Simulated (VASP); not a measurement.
# GePd2 (antifluorite type (invented)) (Fm-3m) in VASP: a series of runs

The runs below take GePd2 (antifluorite type (invented)) through single point, relaxation of cell and atoms, with LDA.

Everything below comes from runs of VASP 6.6.1. Logs are shortened: lines on timing, memory, paths and dates and some standing lists are left out, and cuts for length are marked.

## (1) The cell of the first run

It takes space group Fm-3m (No. 225, cubic). Conventional cell: a = 5.731 Å, b = 5.731 Å, c = 5.731 Å, α = 90.00°, β = 90.00°, γ = 90.00°. Ge (site symmetry m-3m) has 8 Pd at 2.48 Å within 3.3 Å. Pd (site symmetry -43m) has 4 Ge at 2.48 Å and 6 Pd at 2.87 Å within 3.3 Å.

## (2) Single point, LDA

File INCAR:

```
ALGO     = Normal         # electronic algorithm
EDIFF    = 1E-7           # SCF threshold, eV
ENCUT    = 520            # plane-wave cutoff, eV
GGA      = CA             # functional
ISIF     = 2              # what is computed and relaxed
ISMEAR   = 0              # smearing method
LASPH    = True           # aspherical terms in the spheres
LCHARG   = False          # write CHGCAR
LREAL    = False          # projectors in reciprocal space
LWAVE    = False          # write WAVECAR
NBANDS   = 24             # bands
NELM     = 60             # most SCF steps
PREC     = Accurate       # precision mode
SIGMA    = 0.1            # smearing width, eV
```

File KPOINTS:

```
k-points
0
Gamma
  12 12 12
```

File POSCAR:

```
GePd2
1.0
    0.0000000000      2.8655520827      2.8655520827
    2.8655520827      0.0000000000      2.8655520827
    2.8655520827      2.8655520827      0.0000000000
Ge Pd
1 2
Direct
    0.0000000000      0.0000000000      0.0000000000
    0.2500000000      0.2500000000      0.2500000000
    0.7500000000      0.7500000000      0.7500000000
```

Potentials or basis: VASP PAW LDA potentials, release 64 (Ge_d, Pd).

The run is started by

```bash
$ cat potpaw_LDA.64/Ge_d/POTCAR potpaw_LDA.64/Pd/POTCAR > POTCAR
$ mpirun -np 1 vasp_std > vasp.out
```

OUTCAR:

```text
EDIFF = 1E-7
   ENCUT = 520
   GGA = CA
   ISIF = 2
   ISMEAR = 0
   LASPH = True
   LREAL = False
   NELM = 60
   PREC = Accurate

 ion  position               nearest neighbor table
   1  0.000  0.000  0.000-   3 2.48   3 2.48   3 2.48   2 2.48   3 2.48   2 2.48   2 2.48   2 2.48

   2  0.250  0.250  0.250-   1 2.48   1 2.48   1 2.48   1 2.48   3 2.87   3 2.87   3 2.87   3 2.87
                             3 2.87   3 2.87
   3  0.750  0.750  0.750-   1 2.48   1 2.48   1 2.48   1 2.48   2 2.87   2 2.87   2 2.87   2 2.87
                             2 2.87   2 2.87

  LATTYP: Found a face centered cubic cell.
 ALAT       =     5.7311041654

  Lattice vectors:

 A1 = (   0.0000000000,   2.8655520827,   2.8655520827)
 A2 = (   2.8655520827,   0.0000000000,   2.8655520827)
 A3 = (   2.8655520827,   2.8655520827,   0.0000000000)

Analysis of symmetry for initial positions (statically):
=====================================================================
 Subroutine PRICEL returns:
 Original cell was already a primitive cell.

 Routine SETGRP: Setting up the symmetry group for a
 face centered cubic supercell.

 Subroutine GETGRP returns: Found 48 space group operations
 (whereof 48 operations were pure point group operations)
 out of a pool of 48 trial point group operations.

The static configuration has the point symmetry O_h .

Analysis of symmetry for dynamics (positions and initial velocities):
=====================================================================
 Subroutine PRICEL returns:
 Original cell was already a primitive cell.

 Routine SETGRP: Setting up the symmetry group for a
 face centered cubic supercell.

 Subroutine GETGRP returns: Found 48 space group operations
 (whereof 48 operations were pure point group operations)
 out of a pool of 48 trial point group operations.

The dynamic configuration has the point symmetry O_h .

 Subroutine INISYM returns: Found 48 space group operations
 (whereof 48 operations are pure point group operations),
 and found     1 'primitive' translations

----------------------------------------------------------------------------------------

                                     Primitive cell

  volume of cell :      47.0603

  direct lattice vectors                    reciprocal lattice vectors
     0.000000000  2.865552083  2.865552083    -0.174486446  0.174486446  0.174486446
[... 86 lines left out ...]
   ENCUT  =  520.0 eV  38.22 Ry    6.18 a.u.   7.53  7.53  7.53*2*pi/ulx,y,z
   NELM   =     60;   NELMIN=  2; NELMDL= -5     # of ELM steps
   EDIFF  = 0.1E-06   stopping-criterion for ELM
   LREAL  =      F    real-space projection
   EDIFFG = 0.1E-05   stopping-criterion for IOM
   NSW    =      0    number of steps for IOM
   IBRION =     -1    ionic relax: 0-MD 1-quasi-New 2-CG
   NFREE  =      0    steps in history (QN), initial steepest desc. (CG)
   ISIF   =      2    stress and relaxation
   ISYM   =      2    0-nonsym 1-usesym 2-fastsym
   POTIM  = 0.5000    time-step for ionic-motion
   TEBEG  =    0.0;   TEEND  =   0.0 temperature during run
   PSTRESS=    0.0 pullay stress
   NELECT =      34.0000    total number of electrons
   NUPDOWN=      -1.0000    fix difference up-down
   EMIN   =  10.00;   EMAX   =-10.00  energy-range for DOS
   EFERMI =   0.00;   METHOD = LEGACY
   ISMEAR =     0;   SIGMA  =   0.10  broadening in eV -4-tet -1-fermi 0-gaus
   EFERMI_NEDOS =   21; number of points for ismear=-14 and -15
   IALGO  =     38    algorithm
   IMIX   =      4    mixing-type and parameters
     AMIX     =   0.40;   BMIX     =  1.00
     AMIX_MAG =   1.60;   BMIX_MAG =  1.00
  volume/ion in A,a.u.               =      15.69       105.86
  Fermi-wavevector in a.u.,A,eV,Ry     =   1.468981  2.775971 29.360081  2.157905
  Thomas-Fermi vector in A             =   2.584413
   LORBIT       =      0    0 simple, 1 ext, 2 COOP (PROOUT), +10 PAW based schemes
   GGA     = CA    functional components
   LHFCALC =     F    Hartree Fock is set to
   AEXX    =    0.0000 exact exchange contribution
   IVDW    =     0    specifies the selected vdW correction
   LEPSILON=     F    determine dielectric tensor
   LRPA    =     F    only Hartree local field effects (RPA)
 non-spin polarized calculation
 Gauss-broadening in eV      SIGMA  =   0.10
  energy-cutoff  :      520.00
  volume of cell :       47.06
 maximum number of plane-waves:      1303
   NGX = 15   NGY = 15   NGZ = 15

 number of electron      34.0000004 magnetization

 Free energy of the ion-electron system (eV)
  ---------------------------------------------------
  ext. energy  EPLUGINS =         0.00000000
  ---------------------------------------------------
  free energy    TOTEN  =       -19.56839906 eV

  energy without entropy =      -19.55826541  energy(sigma->0) =      -19.56333224

 E-fermi :   9.2540     XC(G=0): -12.7568

 val. band max:        9.2445916934   @ k =   0.3333   0.1667   0.0000
 cond. band min:       9.2669373651   @ k =  -0.3333   0.3333   0.0000
 fundamental gap:      0.0223456717
 Fermi energy:         9.2539644956

 k-point     1 :       0.0000    0.0000    0.0000
  band No.  band energies     occupation
      1     -15.7798      2.00000
      2     -15.7798      2.00000
      3     -15.7798      2.00000
      4     -15.7468      2.00000
      5     -15.7468      2.00000
      6      -2.4202      2.00000
[... 637 lines left out ...]
     23      19.4080      0.00000
     24      20.6557      0.00000

 [... further k-points ...]

------------------------ aborting loop because EDIFF is reached ----------------------------------------

  FORCE on cell =-STRESS in cart. coord.  units (eV):
  Direction    XX          YY          ZZ          XY          YZ          ZX
  --------------------------------------------------------------------------------------
  -------------------------------------------------------------------------------------
  Total        0.2147923      0.2147923      0.2147923      0.0000000      0.0000000      0.0000000
  in kB        7.3126431      7.3126431      7.3126431      0.0000000      0.0000000      0.0000000
  external PRESSURE =       7.3126431 kB  Pullay stress =       0.0000000 kB

 VOLUME and BASIS-vectors are now :
 -----------------------------------------------------------------------------
  energy-cutoff  :      520.00
  volume of cell :       47.06
      direct lattice vectors                 reciprocal lattice vectors
     0.000000000  2.865552083  2.865552083    -0.174486446  0.174486446  0.174486446
     2.865552083  0.000000000  2.865552083     0.174486446 -0.174486446  0.174486446
     2.865552083  2.865552083  0.000000000     0.174486446  0.174486446 -0.174486446

 POSITION                                       TOTAL-FORCE (eV/Angst)
 -----------------------------------------------------------------------------------
      0.00000      0.00000      0.00000        -0.000000      0.000000     -0.000000
      1.43278      1.43278      1.43278        -0.000000     -0.000000      0.000000
      4.29833      4.29833      4.29833         0.000000      0.000000     -0.000000
 -----------------------------------------------------------------------------------
    total drift:                                0.000000     -0.000000     -0.000000

  FREE ENERGIE OF THE ION-ELECTRON SYSTEM (eV)
  ---------------------------------------------------
  free  energy   TOTEN  =       -19.5683990647 eV

  energy  without entropy=      -19.5582654084  energy(sigma->0) =      -19.56333224
```

OSZICAR:

```text
N       E                     dE             d eps       ncg     rms          rms(c)
DAV:   1     0.257548046150E+03    0.25755E+03   -0.16743E+04  4288   0.312E+03
DAV:   2     0.691293449171E+01   -0.25064E+03   -0.23461E+03  3496   0.660E+02
DAV:   3    -0.195519101340E+02   -0.26465E+02   -0.26173E+02  4048   0.124E+02
DAV:   4    -0.202802253011E+02   -0.72832E+00   -0.72807E+00  4040   0.203E+01
DAV:   5    -0.202992221047E+02   -0.18997E-01   -0.18997E-01  4544   0.358E+00    0.116E+01
DAV:   6    -0.196749010034E+02    0.62432E+00   -0.22251E+00  3760   0.132E+01    0.517E+00
DAV:   7    -0.195962443943E+02    0.78657E-01   -0.16719E-01  4512   0.571E+00    0.325E+00
DAV:   8    -0.195689842494E+02    0.27260E-01   -0.28388E-02  4648   0.163E+00    0.248E-01
DAV:   9    -0.195684914933E+02    0.49276E-03   -0.14815E-03  4664   0.621E-01    0.155E-01
DAV:  10    -0.195683958674E+02    0.95626E-04   -0.40565E-04  4864   0.354E-01    0.409E-02
DAV:  11    -0.195683988664E+02   -0.29990E-05   -0.10187E-05  3792   0.283E-02    0.943E-03
DAV:  12    -0.195683990581E+02   -0.19168E-06   -0.54512E-07  4776   0.549E-03    0.218E-03
DAV:  13    -0.195683990647E+02   -0.66120E-08   -0.16370E-08  2456   0.140E-03
   1 F= -.19568399E+02 E0= -.19563332E+02  d E =-.101337E-01
```

Wall time 65 s (1 thread of Intel Xeon 8259CL, shared host); peak memory 0.21 GiB.

What came out:

```
Free energy            : -19.5684 eV
Pressure               : 0.7 GPa
Band gap on the k mesh : zero (bands 17 and 18 overlap by 3.74 eV)
```

## (3) Relaxation of cell and atoms, LDA

File INCAR:

```
SYSTEM = GePd2
PREC     = Accurate       ! precision mode
ENCUT    = 600            ! plane-wave cutoff, eV
EDIFF    = 1E-6           ! SCF threshold, eV
ISMEAR   = 0              ! smearing method
SIGMA    = 0.1            ! smearing width, eV
LREAL    = .False.        ! projectors in reciprocal space
LASPH    = .True.         ! aspherical terms in the spheres
NELM     = 100            ! most SCF steps
ALGO     = Fast           ! electronic algorithm
ISIF     = 3              ! what is computed and relaxed
LWAVE    = .False.        ! write WAVECAR
LCHARG   = .False.        ! write CHGCAR
GGA      = CA             ! functional
IBRION   = 2              ! ionic algorithm
NSW      = 100            ! ionic steps
EDIFFG   = -0.005         ! ionic threshold
```

File KPOINTS:

```
regular mesh
0
Gamma
  12 12 12
  0 0 0
```

File POSCAR:

```
GePd2
1.0
    0.0000000000      2.8673552398      2.8673552398
    2.8673552398      0.0000000000      2.8673552398
    2.8673552398      2.8673552398      0.0000000000
Ge Pd
1 2
Direct
    0.0000000000      0.0000000000      0.0000000000
    0.2500000000      0.2500000000      0.2500000000
    0.7500000000      0.7500000000      0.7500000000
```

Potentials or basis: VASP PAW LDA potentials, release 64 (Ge_d, Pd).

The run is started by

```bash
$ cat potpaw_LDA.64/Ge_d/POTCAR potpaw_LDA.64/Pd/POTCAR > POTCAR
$ mpirun -np 1 vasp_std > vasp.out
```

Wall time 2.2 min (1 thread of Intel Xeon 8259CL, shared host); peak memory 0.23 GiB.

It converged, with:

| Item | Value |
| --- | --- |
| Free energy | -19.5688 eV |
| Relaxed volume | 15.75 Å³/atom |
| Relaxed cell | a = 4.058 Å, b = 4.058 Å, c = 4.058 Å, α = 60.00°, β = 60.00°, γ = 60.00° |
| Space group after relaxing (to 0.1 Å) | Fm-3m (No. 225) |
| Energy gained by relaxing | 0.0 meV/atom |
| Ionic steps | 5 |
| Pressure after relaxing | 0.0 GPa |
| Band gap on the k mesh | zero (bands 17 and 18 overlap by 3.72 eV) |

Step by step:
| step | energy change (eV) | largest force (eV/Å) | pressure (GPa) | volume (Å³) |
| --- | --- | --- | --- | --- |
| 1 | 0.0000 | 0.0000 | 0.37 | 47.15 |
| 2 | 0.0001 | 0.0000 | -0.52 | 47.40 |
| 3 | -0.0001 | 0.0000 | -0.10 | 47.26 |
| 4 | -0.0001 | 0.0000 | 0.05 | 47.24 |
| 5 | -0.0001 | 0.0000 | -0.03 | 47.25 |

Final structure:
```
CELL_PARAMETERS angstrom
0.00000 2.86932 2.86932
2.86932 0.00000 2.86932
2.86932 2.86932 0.00000
ATOMIC_POSITIONS crystal
Ge 0.00000 0.00000 0.00000
Pd 0.25000 0.25000 0.25000
Pd 0.75000 0.75000 0.75000
```

Levels at points of the mesh, in eV from the Fermi level:
```csv
k point,band 13,band 14,band 15,band 16,band 17,band 18,band 19,band 20,band 21
"(0.00, 0.00, 0.00)",-2.28,-2.28,-1.27,-1.27,2.74,4.82,4.82,4.82,5.39
"(0.50, 0.00, 0.00)",-3.41,-3.38,-3.38,-3.33,-2.51,3.43,3.43,4.24,7.25
"(0.50, 0.50, 0.00)",-3.18,-3.18,-2.19,-1.34,-0.98,-0.98,-0.16,5.00,5.06
```

The gap in the log of VASP goes by the Fermi energy; the results here count the filled bands.